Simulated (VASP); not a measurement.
These are PBEsol GGA, VASP's PBE PAW potentials (set 64) (plane waves; VASP 6.6.1) values and carry that method's errors.

VASP ran on this input.

### POSCAR
```
SnTe
1.0
  0.0000000000   2.8950386650   2.8950386650
  2.8950386650   0.0000000000   2.8950386650
  2.8950386650   2.8950386650   0.0000000000
Sn Te
1 1
direct
  0.0000000000   0.0000000000   0.0000000000
  0.5000000000   0.5000000000   0.5000000000
```

### INCAR
```
SYSTEM = SnTe
PREC = Accurate
ENCUT = 500
EDIFF = 1E-6
NELM = 100
ALGO = Normal
LREAL = .FALSE.
LASPH = .TRUE.
ISMEAR = 1
SIGMA = 0.1
GGA = PS
LMAXMIX = 4
LWAVE = .FALSE.
LCHARG = .FALSE.
IBRION = 2
ISIF = 3
NSW = 40
EDIFFG = -0.02
PSTRESS = 300
```

### KPOINTS
```
Automatic mesh
0
Gamma
11 11 11
0 0 0
```

POTCAR, in this order: Sn_d Te (PBE.64 set). Program: vasp_std.

The resulting files:

File OUTCAR:
```
 ion  position               nearest neighbor table
   1  0.000  0.000  0.000-   2 2.90   2 2.90   2 2.90   2 2.90   2 2.90   2 2.90
   2  0.500  0.500  0.500-   1 2.90   1 2.90   1 2.90   1 2.90   1 2.90   1 2.90
  LATTYP: Found a face centered cubic cell.
 ALAT       =     5.7900773300
 Subroutine PRICEL returns:
 Original cell was already a primitive cell.
 Subroutine GETGRP returns: Found 48 space group operations
The static configuration has the point symmetry O_h .
The dynamic configuration has the point symmetry O_h .
 Subroutine INISYM returns: Found 48 space group operations
 Subroutine IBZKPT returns following result:
 Found     56 irreducible k-points:

 Following reciprocal coordinates:
            Coordinates               Weight
  0.000000  0.000000  0.000000      1.000000
  0.090909  0.000000  0.000000      8.000000
  0.181818  0.000000  0.000000      8.000000
  0.272727  0.000000  0.000000      8.000000
  0.363636  0.000000  0.000000      8.000000
  0.454545  0.000000  0.000000      8.000000
  0.090909  0.090909  0.000000      6.000000
  0.181818  0.090909  0.000000     24.000000
  0.272727  0.090909  0.000000     24.000000
  0.363636  0.090909  0.000000     24.000000
  0.454545  0.090909  0.000000     24.000000
 -0.454545  0.090909  0.000000     24.000000
 -0.363636  0.090909  0.000000     24.000000
 -0.272727  0.090909  0.000000     24.000000
 -0.181818  0.090909  0.000000     24.000000
 -0.090909  0.090909  0.000000     12.000000
  0.181818  0.181818  0.000000      6.000000
  0.272727  0.181818  0.000000     24.000000
  0.363636  0.181818  0.000000     24.000000
  0.454545  0.181818  0.000000     24.000000
 -0.454545  0.181818  0.000000     24.000000
 -0.363636  0.181818  0.000000     24.000000
 -0.272727  0.181818  0.000000     24.000000
 -0.181818  0.181818  0.000000     12.000000
...
```

### OSZICAR
```
       N       E                     dE             d eps       ncg     rms          rms(c)
DAV:   1     0.124143542759E+03    0.12414E+03   -0.96511E+03  1598   0.175E+03
DAV:   2     0.250503762636E+01   -0.12164E+03   -0.11888E+03  1634   0.388E+02
DAV:   3    -0.743362737332E+01   -0.99387E+01   -0.98016E+01  2078   0.972E+01
DAV:   4    -0.767144334525E+01   -0.23782E+00   -0.23757E+00  1820   0.163E+01
DAV:   5    -0.768111470495E+01   -0.96714E-02   -0.96712E-02  2246   0.314E+00    0.884E+00
DAV:   6    -0.765503497628E+01    0.26080E-01   -0.26489E-02  2294   0.208E+00    0.543E+00
DAV:   7    -0.764617865286E+01    0.88563E-02   -0.20212E-02  2034   0.158E+00    0.187E-01
DAV:   8    -0.764559185227E+01    0.58680E-03   -0.30996E-03  2134   0.741E-01    0.135E-01
DAV:   9    -0.764562363323E+01   -0.31781E-04   -0.21784E-04  1856   0.983E-02    0.638E-02
DAV:  10    -0.764562235703E+01    0.12762E-05   -0.54205E-06  1970   0.208E-02    0.291E-02
DAV:  11    -0.764562191524E+01    0.44179E-06   -0.43365E-06  1694   0.111E-02
   1 F= 0.14410275E+01 E0= 0.14412132E+01  d E =0.144103E+01
       N       E                     dE             d eps       ncg     rms          rms(c)
DAV:   1    -0.144845807522E+02   -0.68390E+01   -0.15493E+02  2024   0.187E+02    0.218E+01
DAV:   2    -0.676028249736E+01    0.77243E+01   -0.17131E+01  1964   0.142E+02    0.764E+00
DAV:   3    -0.542134194273E+01    0.13389E+01   -0.24845E+00  1974   0.318E+01    0.233E+00
DAV:   4    -0.528827860471E+01    0.13306E+00   -0.32737E-01  2454   0.662E+00    0.169E+00
DAV:   5    -0.528110891129E+01    0.71697E-02   -0.12049E-02  1834   0.108E+00    0.108E+00
DAV:   6    -0.527700900154E+01    0.40999E-02   -0.34791E-03  2464   0.859E-01    0.840E-02
DAV:   7    -0.527691371900E+01    0.95283E-04   -0.34708E-04  1852   0.168E-01    0.465E-02
DAV:   8    -0.527690674210E+01    0.69769E-05   -0.52101E-05  1956   0.646E-02    0.232E-02
DAV:   9    -0.527690482691E+01    0.19152E-05   -0.39330E-06  1808   0.287E-02    0.103E-02
DAV:  10    -0.527690419516E+01    0.63175E-06   -0.84646E-07   940   0.731E-03
   2 F= 0.19582528E+01 E0= 0.19584615E+01  d E =0.517225E+00
       N       E                     dE             d eps       ncg     rms          rms(c)
DAV:   1    -0.111950734502E+02   -0.59182E+01   -0.10530E+02  2030   0.246E+02    0.126E+01
DAV:   2    -0.807781793635E+01    0.31173E+01   -0.57332E+00  1958   0.441E+01    0.537E+00
DAV:   3    -0.721562109103E+01    0.86220E+00   -0.22650E+00  2158   0.255E+01    0.748E-01
DAV:   4    -0.718366776591E+01    0.31953E-01   -0.90662E-02  1924   0.269E+00    0.126E+00
DAV:   5    -0.717306045759E+01    0.10607E-01   -0.47011E-03  2386   0.770E-01    0.625E-01
DAV:   6    -0.717136622214E+01    0.16942E-02   -0.30968E-03  1934   0.928E-01    0.580E-02
DAV:   7    -0.717134381207E+01    0.22410E-04   -0.45735E-05  1694   0.689E-02    0.153E-02
DAV:   8    -0.717134403074E+01   -0.21867E-06   -0.57563E-06  1964   0.175E-02
   3 F= 0.13356671E+01 E0= 0.13359716E+01  d E =-.105360E+00
       N       E                     dE             d eps       ncg     rms          rms(c)
DAV:   1    -0.714554938476E+01    0.25794E-01   -0.38698E-02  2006   0.375E+00    0.257E-01
DAV:   2    -0.714412577421E+01    0.14236E-02   -0.24197E-03  1922   0.103E+00    0.109E-01
DAV:   3    -0.714377489471E+01    0.35088E-03   -0.87218E-04  1946   0.556E-01    0.196E-02
DAV:   4    -0.714376550750E+01    0.93872E-05   -0.40454E-05  1912   0.599E-02    0.238E-02
DAV:   5    -0.714376276332E+01    0.27442E-05   -0.20324E-06  1470   0.162E-02    0.744E-03
DAV:   6    -0.714376301133E+01   -0.24801E-06   -0.63764E-07   784   0.120E-02
   4 F= 0.13352518E+01 E0= 0.13355210E+01  d E =-.105776E+00
       N       E                     dE             d eps       ncg     rms          rms(c)
DAV:   1    -0.713153479687E+01    0.12228E-01   -0.78784E-03  2006   0.170E+00    0.117E-01
DAV:   2    -0.713124333753E+01    0.29146E-03   -0.49450E-04  1922   0.467E-01    0.491E-02
DAV:   3    -0.713117241967E+01    0.70918E-04   -0.17824E-04  1952   0.252E-01    0.883E-03
DAV:   4    -0.713117104154E+01    0.13781E-05   -0.82833E-06  1880   0.271E-02    0.107E-02
DAV:   5    -0.713117089052E+01    0.15103E-06   -0.28525E-07   796   0.729E-03
   5 F= 0.13352165E+01 E0= 0.13354658E+01  d E =-.105811E+00
```

**OUTCAR**
```
------------------------ aborting loop because EDIFF is reached ----------------------------------------
  FORCE on cell =-STRESS in cart. coord.  units (eV):
  Direction    XX          YY          ZZ          XY          YZ          ZX
  --------------------------------------------------------------------------------------
  Total        8.4846618      8.4846618      8.4846618     -0.0000000      0.0000000      0.0000000
  in kB      300.6475400    300.6475400    300.6475400     -0.0000000      0.0000000      0.0000000
  external PRESSURE =       0.6475400 kB  Pullay stress =     300.0000000 kB
  volume of cell :       45.22
      direct lattice vectors                 reciprocal lattice vectors
     0.000000000  2.827607706  2.827607706    -0.176827924  0.176827924  0.176827924
     2.827607706 -0.000000000  2.827607706     0.176827924 -0.176827924  0.176827924
     2.827607706  2.827607706  0.000000000     0.176827924  0.176827924 -0.176827924
 POSITION                                       TOTAL-FORCE (eV/Angst)
 -----------------------------------------------------------------------------------
      0.00000      0.00000      0.00000         0.000000      0.000000      0.000000
      2.82761      2.82761      2.82761        -0.000000     -0.000000     -0.000000
 -----------------------------------------------------------------------------------
    total drift:                               -0.000000      0.000000      0.000000
  FREE ENERGIE OF THE ION-ELECTRON SYSTEM (eV)
  ---------------------------------------------------
  free  energy   TOTEN  =        -7.1311708905 eV

  energy  without entropy=       -7.1304232085  energy(sigma->0) =       -7.13092166
  enthalpy is  TOTEN    =         1.3352165301 eV   P V=        8.4663874206

 reached required accuracy - stopping structural energy minimisation
```
(Selected blocks of OUTCAR.)

**CONTCAR**
```
SnTe
   1.00000000000000
     0.0000000000000000    2.8276077063718925    2.8276077063718925
     2.8276077063718925   -0.0000000000000000    2.8276077063718925
     2.8276077063718925    2.8276077063718925    0.0000000000000000
  Sn              Te
     1     1
Direct
     0.0000000000000000    0.0000000000000000    0.0000000000000000
     0.5000000000000000    0.5000000000000000    0.5000000000000000
```

Energy and stress use the plane-wave basis of the starting cell.

The compound is SnTe in the rock salt structure, which distorts at low temperature. This run relaxes it under an external pressure of 30 GPa, where rock salt is a hypothetical phase: real SnTe changes to other structures at lower pressures. Symmetry was kept, so distortions that lower it aren't found.
